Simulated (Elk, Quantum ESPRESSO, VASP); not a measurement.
# PrS (Fm-3m, 2 atoms in the cell) computed with different codes at matched settings

Self-consistent single point, at a second geometry (lattice scaled by 0.98). First geometry:

```yaml
crystal:
  lattice:
    - [0.00000, 2.90359, 2.90359]
    - [2.90359, 0.00000, 2.90359]
    - [2.90359, 2.90359, 0.00000]
  atoms:
    - { symbol: Pr, position: [0.00000, 0.00000, 0.00000] }
    - { symbol: S, position: [0.50000, 0.50000, 0.50000] }
```
(The runs started spin-polarised and ended ferromagnetic, the only order this cell allows.)

Shared settings, as Quantum ESPRESSO writes them: occupations = smearing; smearing = gaussian; degauss = 0.0099958 Ry; nspin = 2; K_POINTS = automatic 13 13 13 0 0 0. Potentials and cutoffs stand in the table.

| code | model | size of the net moment (μB/atom) | cutoff |
|---|---|---|---|
| VASP | PBEsol, VASP's PBE PAW potentials (set 64) | 1.20 | 300 eV |
| Quantum ESPRESSO | PBEsol, SSSP 1.1.2 efficiency (PBE) pseudopotentials | 1.19 | 50 Ry |
| Elk | PBEsol, all-electron FP-LAPW, Elk's shipped species files, APW+lo basis with extra local orbitals | 1.19 | rgkmax 7.5 |

On VASP's run: spin-orbit coupling is off. With one magnetic atom in the cell only a parallel order is possible. With U or open f shells several self-consistent states can exist. The f electrons are in the valence without U or exact exchange, which can misplace them near the Fermi level. Spin-orbit terms, which matter for f shells, are left out.

The spread over the programs that give each value: size of the net moment within 0.01 μB/atom.

Elk treats all electrons, but the usual bases taken here (sphere radii, linearisation, local orbitals, empty states) were not tested for convergence, so the values are no reference for the others.

The starting cell comes from a database of computed structures (which also holds hypothetical and non-ambient phases and stackings), without a prior relaxation at this level. For this run, on top of that: lattice scaled by 0.98.

Left out of this page: unnamed code (with a known weakness of the program); FLEUR (not drawn, or without a comparable value).
